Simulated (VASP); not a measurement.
# AgF (P6_3mc) in VASP: a series of runs, part 2 of 2

VASP 6.6.1. Earlier steps stand in the parts before.

## Step 4: Single point, r2SCAN

POSCAR

```
AgF
1.0
    3.0859288886      0.0000000000      0.0000000000
   -1.5429644443      2.6724928118      0.0000000000
    0.0000000000      0.0000000000      7.4438726084
Ag F
2 2
Direct
    0.3333333333      0.6666666667      0.0432209601
    0.6666666667      0.3333333333      0.5432209601
    0.3333333333      0.6666666667      0.3317790399
    0.6666666667      0.3333333333      0.8317790399
```

INCAR.step1

```
PREC = Accurate ; ENCUT = 770
ISMEAR = 1 ; SIGMA = 0.5
LREAL = False ; LASPH = True
NELM = 120 ; NBANDS = 34
GGA = PE ; ALGO = Normal
EDIFF = 1E-5 ; LWAVE = True
LCHARG = False ; GGA_COMPAT = False
```

INCAR.step2

```
PREC = Accurate ; ENCUT = 770
EDIFF = 1E-6 ; ISMEAR = 1
SIGMA = 0.5 ; LREAL = False
LASPH = True ; NELM = 120
ALGO = Normal ; ISIF = 2
LWAVE = False ; LCHARG = False
METAGGA = R2SCAN ; LMIXTAU = True
NBANDS = 34 ; ISTART = 1
GGA_COMPAT = False
```

KPOINTS

```
regular mesh
0
Gamma
  6 6 2
```

Potentials or basis: VASP PAW PBE potentials, release 64 (Ag_sv_GW, F).

Started as:

```bash
$ cat potpaw_PBE.64/Ag_sv_GW/POTCAR potpaw_PBE.64/F/POTCAR > POTCAR
$ cp INCAR.step1 INCAR
$ mpirun -np 1 vasp_std > vasp.out
$ cp INCAR.step2 INCAR
$ mpirun -np 1 vasp_std > vasp.out
```

OUTCAR:

```text
PREC = Accurate
   ENCUT = 770
   EDIFF = 1E-6
   ISMEAR = 1
   LREAL = False
   LASPH = True
   NELM = 120
   ISIF = 2
   METAGGA = R2SCAN
   ISTART = 1

 ion  position               nearest neighbor table
   1  0.333  0.667  0.043-   3 2.15
   2  0.667  0.333  0.543-   4 2.15
   3  0.333  0.667  0.332-   1 2.15
   4  0.667  0.333  0.832-   2 2.15

  LATTYP: Found a hexagonal cell.
 ALAT       =     3.0859288886
 C/A-ratio  =     2.4121983614

  Lattice vectors:

 A1 = (   3.0859288886,   0.0000000000,   0.0000000000)
 A2 = (  -1.5429644443,   2.6724928118,   0.0000000000)
 A3 = (   0.0000000000,   0.0000000000,   7.4438726084)

Analysis of symmetry for initial positions (statically):
=====================================================================
 Subroutine PRICEL returns:
 Original cell was already a primitive cell.

 Routine SETGRP: Setting up the symmetry group for a
 hexagonal supercell.

 Subroutine GETGRP returns: Found 12 space group operations
 (whereof  6 operations were pure point group operations)
 out of a pool of 24 trial point group operations.

The static configuration has the point symmetry C_3v.
 The point group associated with its full space group is C_6v.

Analysis of symmetry for dynamics (positions and initial velocities):
=====================================================================
 Subroutine PRICEL returns:
 Original cell was already a primitive cell.

 Routine SETGRP: Setting up the symmetry group for a
 hexagonal supercell.

 Subroutine GETGRP returns: Found 12 space group operations
 (whereof  6 operations were pure point group operations)
 out of a pool of 24 trial point group operations.

The dynamic configuration has the point symmetry C_3v.
 The point group associated with its full space group is C_6v.

 Subroutine INISYM returns: Found 12 space group operations
 (whereof  6 operations are pure point group operations),
 and found     1 'primitive' translations

----------------------------------------------------------------------------------------

                                     Primitive cell

  volume of cell :      61.3905

  direct lattice vectors                    reciprocal lattice vectors
     3.085928889  0.000000000  0.000000000     0.324051537  0.187091242  0.000000000
    -1.542964444  2.672492812  0.000000000     0.000000000  0.374182484  0.000000000
     0.000000000  0.000000000  7.443872608     0.000000000  0.000000000  0.134338677

  length of vectors
     3.085928889  3.085928889  7.443872608     0.374182484  0.374182484  0.134338677

  position of ions in fractional coordinates (direct lattice)
     0.333333333  0.666666667  0.043220960
     0.666666667  0.333333333  0.543220960
     0.333333333  0.666666667  0.331779040
     0.666666667  0.333333333  0.831779040

  ion indices of the primitive-cell ions
   primitive index   ion index
                 1           1
                 2           2
                 3           3
                 4           4

[... 26 lines left out ...]
 Following reciprocal coordinates:
            Coordinates               Weight
  0.000000  0.000000  0.000000      1.000000
  0.166667 -0.000000  0.000000      6.000000
  0.333333 -0.000000  0.000000      6.000000
  0.500000  0.000000  0.000000      3.000000
  0.166667  0.166667  0.000000      6.000000
  0.333333  0.166667  0.000000     12.000000
  0.333333  0.333333  0.000000      2.000000
  0.000000  0.000000  0.500000      1.000000
  0.166667 -0.000000  0.500000      6.000000
  0.333333 -0.000000  0.500000      6.000000
  0.500000  0.000000  0.500000      3.000000
  0.166667  0.166667  0.500000      6.000000
  0.333333  0.166667  0.500000     12.000000
  0.333333  0.333333  0.500000      2.000000
   k-points           NKPTS =     14   k-points in BZ     NKDIM =     14   number of bands    NBANDS=     34
   number of dos      NEDOS =    301   number of ions     NIONS =      4
   total plane-waves  NPLWV =  54880
   dimension x,y,z NGX =    28 NGY =   28 NGZ =   70
   dimension x,y,z NGXF=    56 NGYF=   56 NGZF=  140
   ions per type =               2   2
   NGX,Y,Z   is equivalent  to a cutoff of  15.08, 15.08, 15.63 a.u.
   NGXF,Y,Z  is equivalent  to a cutoff of  30.17, 30.17, 31.27 a.u.
 SYSTEM =  unknown system
   PREC   = accura    normal or accurate (medium, high low for compatibility)
   ISTART =      1    job   : 0-new  1-cont  2-samecut
   ICHARG =      0    charge: 1-file 2-atom 10-const
   ISPIN  =      1    spin polarized calculation?
   LNONCOLLINEAR =      F non collinear calculations
   LSORBIT =      F    spin-orbit coupling
   LASPH  =      T    aspherical Exc in radial PAW
   ENCUT  =  770.0 eV  56.59 Ry    7.52 a.u.   6.98  6.98 16.84*2*pi/ulx,y,z
   NELM   =    120;   NELMIN=  2; NELMDL=  0     # of ELM steps
   EDIFF  = 0.1E-05   stopping-criterion for ELM
   LREAL  =      F    real-space projection
   EDIFFG = 0.1E-04   stopping-criterion for IOM
   NSW    =      0    number of steps for IOM
   IBRION =     -1    ionic relax: 0-MD 1-quasi-New 2-CG
   NFREE  =      0    steps in history (QN), initial steepest desc. (CG)
   ISIF   =      2    stress and relaxation
   ISYM   =      2    0-nonsym 1-usesym 2-fastsym
   POTIM  = 0.5000    time-step for ionic-motion
   TEBEG  =    0.0;   TEEND  =   0.0 temperature during run
   PSTRESS=    0.0 pullay stress
   NELECT =      52.0000    total number of electrons
   NUPDOWN=      -1.0000    fix difference up-down
   EMIN   =  10.00;   EMAX   =-10.00  energy-range for DOS
   EFERMI =   0.00;   METHOD = LEGACY
   ISMEAR =     1;   SIGMA  =   0.50  broadening in eV -4-tet -1-fermi 0-gaus
   EFERMI_NEDOS =   21; number of points for ismear=-14 and -15
   IALGO  =     38    algorithm
   IMIX   =      4    mixing-type and parameters
     AMIX     =   0.40;   BMIX     =  1.00
     AMIX_MAG =   1.60;   BMIX_MAG =  1.00
  volume/ion in A,a.u.               =      15.35       103.57
  Fermi-wavevector in a.u.,A,eV,Ry     =   1.548967  2.927123 32.644439  2.399299
  Thomas-Fermi vector in A             =   2.653841
   LORBIT       =      0    0 simple, 1 ext, 2 COOP (PROOUT), +10 PAW based schemes
   METAGGA = R2SCAN    functional components
   LHFCALC =     F    Hartree Fock is set to
   AEXX    =    0.0000 exact exchange contribution
   IVDW    =     0    specifies the selected vdW correction
   LEPSILON=     F    determine dielectric tensor
   LRPA    =     F    only Hartree local field effects (RPA)
 non-spin polarized calculation
 Methfessel and Paxton  Order N= 1 SIGMA  =   0.50
  energy-cutoff  :      770.00
  volume of cell :       61.39
 maximum number of plane-waves:      3000
 NGX is ok and might be reduce to    28
   NGX = 13   NGY = 13   NGZ = 33

 number of electron      51.9999998 magnetization

 Free energy of the ion-electron system (eV)
  ---------------------------------------------------
  ext. energy  EPLUGINS =         0.00000000
  ---------------------------------------------------
  free energy    TOTEN  =       -49.05968552 eV

  energy without entropy =      -49.14247722  energy(sigma->0) =      -49.08728275

 E-fermi :   1.8239     XC(G=0): -11.1676

 val. band max:        1.6085203170   @ k =   0.3333   0.1667   0.0000
 cond. band min:       2.3572881619   @ k =   0.0000   0.0000   0.0000
 fundamental gap:      0.7487678448
 Fermi energy:         1.8238584558

 k-point     1 :       0.0000    0.0000    0.0000
  band No.  band energies     occupation
      1     -90.2164      2.00000
      2     -90.2164      2.00000
      3     -52.8754      2.00000
      4     -52.8754      2.00000
      5     -52.8753      2.00000
      6     -52.8753      2.00000
[... 507 lines left out ...]
     33      16.6462      0.00000
     34      16.6464      0.00000

------------------------ aborting loop because EDIFF is reached ----------------------------------------

  FORCE on cell =-STRESS in cart. coord.  units (eV):
  Direction    XX          YY          ZZ          XY          YZ          ZX
  --------------------------------------------------------------------------------------
  -------------------------------------------------------------------------------------
  Total       -0.1519789     -0.1519789     -0.2354329     -0.0000000      0.0000000      0.0000000
  in kB       -3.9663631     -3.9663631     -6.1443546     -0.0000000      0.0000000      0.0000000
  external PRESSURE =      -4.6923602 kB  Pullay stress =       0.0000000 kB

 VOLUME and BASIS-vectors are now :
 -----------------------------------------------------------------------------
  energy-cutoff  :      770.00
  volume of cell :       61.39
      direct lattice vectors                 reciprocal lattice vectors
     3.085928889  0.000000000  0.000000000     0.324051537  0.187091242  0.000000000
    -1.542964444  2.672492812  0.000000000     0.000000000  0.374182484  0.000000000
     0.000000000  0.000000000  7.443872608     0.000000000  0.000000000  0.134338677

 POSITION                                       TOTAL-FORCE (eV/Angst)
 -----------------------------------------------------------------------------------
     -0.00000      1.78166      0.32173         0.000000      0.000000      0.035844
      1.54296      0.89083      4.04367         0.000000     -0.000000      0.035844
     -0.00000      1.78166      2.46972        -0.000000      0.000000     -0.035844
      1.54296      0.89083      6.19166        -0.000000     -0.000000     -0.035844
 -----------------------------------------------------------------------------------
    total drift:                               -0.000001      0.000000     -0.001908

  FREE ENERGIE OF THE ION-ELECTRON SYSTEM (eV)
  ---------------------------------------------------
  free  energy   TOTEN  =       -49.0596855194 eV

  energy  without entropy=      -49.1424772208  energy(sigma->0) =      -49.08728275
```

Run time: 2.6 min. Hardware: 1 thread of Intel Xeon Platinum 8488C (Sapphire Rapids), shared host; peak memory 0.26 GiB.

What came out:

```
Free energy            : -49.0597 eV
Pressure               : -0.5 GPa
Largest force          : 0.036 eV/Å
Band gap on the k mesh : 0.75 eV (least direct gap 1.18 eV)
```

Forces on the atoms (eV/Å):
```
Ag   0.000  0.000  0.036
Ag   0.000  0.000  0.036
F    0.000  0.000 -0.036
F    0.000  0.000 -0.036
```

Stress tensor (GPa, compression positive):
```
-0.40  0.00  0.00
 0.00 -0.40  0.00
 0.00  0.00 -0.61
```

Levels at points of the mesh, in eV from the valence-band top:
```
           k point  band 22  band 23  band 24  band 25  band 26  band 27  band 28  band 29  band 30  band 31
(0.00, 0.00, 0.00)    -1.62    -1.34    -1.34    -0.43    -0.43     0.75     4.03     6.50    12.05    14.21
(0.50, 0.00, 0.00)    -1.03    -0.95    -0.26    -0.21    -0.16     5.60     5.92     7.27     8.58    12.15
(0.00, 0.00, 0.50)    -1.91    -0.78    -0.78    -0.78    -0.78     2.08     2.08     9.04     9.04    17.92
(0.50, 0.00, 0.50)    -1.06    -0.69    -0.69    -0.36    -0.36     5.65     5.65     7.86     7.86    13.53
```

Caveat: the k points lie up to 0.42 Å⁻¹ apart; the structure was generated, so it needn't be the stable form of AgF; semilocal functionals underestimate gaps, and a narrow one can read as zero; the PAW data sets were made with another functional, which shifts forces and pressure a little. A k mesh can miss the band edges.

## Step 5: Single point, r2SCAN+D3(BJ)

POSCAR is that of step 4.

INCAR.step1

```
SYSTEM = AgF
PREC     = Accurate       ! precision mode
ENCUT    = 770            ! plane-wave cutoff, eV
ISMEAR   = 0              ! smearing method
SIGMA    = 0.01           ! smearing width, eV
LREAL    = .FALSE.        ! projectors in reciprocal space
LASPH    = .TRUE.         ! aspherical terms in the spheres
NELM     = 120            ! most SCF steps
NBANDS   = 34             ! bands
GGA      = PE             ! functional
ALGO     = Normal         ! electronic algorithm
EDIFF    = 1E-5           ! SCF threshold, eV
LWAVE    = .TRUE.         ! write WAVECAR
LCHARG   = .FALSE.        ! write CHGCAR
GGA_COMPAT= .FALSE.
```

INCAR.step2

```
SYSTEM = AgF
PREC     = Accurate       ! precision mode
ENCUT    = 770            ! plane-wave cutoff, eV
EDIFF    = 1E-6           ! SCF threshold, eV
ISMEAR   = 0              ! smearing method
SIGMA    = 0.01           ! smearing width, eV
LREAL    = .FALSE.        ! projectors in reciprocal space
LASPH    = .TRUE.         ! aspherical terms in the spheres
NELM     = 120            ! most SCF steps
ALGO     = Normal         ! electronic algorithm
ISIF     = 2              ! what is computed and relaxed
LWAVE    = .FALSE.        ! write WAVECAR
LCHARG   = .FALSE.        ! write CHGCAR
METAGGA  = R2SCAN         ! meta-GGA
LMIXTAU  = .TRUE.       
IVDW     = 12             ! dispersion correction
VDW_S6   = 1.0          
VDW_S8   = 0.78981345   
VDW_A1   = 0.49484001   
VDW_A2   = 5.73083694   
NBANDS   = 34             ! bands
ISTART   = 1            
GGA_COMPAT= .FALSE.
```

KPOINTS

```
regular mesh
0
G
  6 6 2
  0 0 0
```

Started as:

```bash
$ cat potpaw_PBE.64/Ag_sv_GW/POTCAR potpaw_PBE.64/F/POTCAR > POTCAR
$ cp INCAR.step1 INCAR
$ mpirun -np 1 vasp_std > vasp.out
$ cp INCAR.step2 INCAR
$ mpirun -np 1 vasp_std > vasp.out
```

Wall time 2.1 min (1 thread of Intel Xeon Platinum 8488C (Sapphire Rapids), shared host); peak memory 0.28 GiB.

Results (log left out):

| Item | Value |
| --- | --- |
| Free energy | -49.5491 eV |
| Pressure | -1.5 GPa |
| Band gap on the k mesh | 0.75 eV (least direct gap 1.18 eV) |
| Dispersion energy per atom | -0.112 eV |

Levels at points of the mesh, in eV from the valence-band top:
| k point | band 24 | band 25 | band 26 | band 27 | band 28 | band 29 |
| --- | --- | --- | --- | --- | --- | --- |
| (0.00, 0.00, 0.00) | -1.34 | -0.44 | -0.44 | 0.75 | 4.03 | 6.49 |
| (0.50, 0.00, 0.00) | -0.27 | -0.21 | -0.16 | 5.60 | 5.92 | 7.27 |
| (0.00, 0.00, 0.50) | -0.78 | -0.78 | -0.78 | 2.08 | 2.08 | 9.04 |
| (0.50, 0.00, 0.50) | -0.69 | -0.36 | -0.36 | 5.64 | 5.64 | 7.86 |

Caveat: the k points lie up to 0.42 Å⁻¹ apart; the structure was generated, so it needn't be the stable form of AgF; semilocal functionals underestimate gaps, and a narrow one can read as zero; the PAW data sets were made with another functional, which shifts forces and pressure a little.

## Step 6: The runs side by side

```tsv
level	smearing	gap on the mesh (eV)	pressure (GPa)
r2SCAN	gaussian 0.01 eV	0.75	-0.3
r2SCAN	methfessel-paxton 0.5 eV	0.75	-0.5
r2SCAN+D3(BJ)	gaussian 0.01 eV	0.75	-1.5
```

Alike in all rows: task single point; potentials or basis VASP PAW PBE potentials, release 64 (Ag_sv_GW, F); no spin polarisation; cell as given; k mesh 6 × 6 × 2; cutoff (eV) 770.

Caveats: all runs use coarse meshes; the structure was generated, so it needn't be the stable form of AgF; semilocal functionals underestimate gaps, and a narrow one can read as zero; the PAW data sets were made with another functional, which shifts forces and pressure a little.

Total energies depend on the potentials used, so only differences within one code and one set of settings carry meaning.
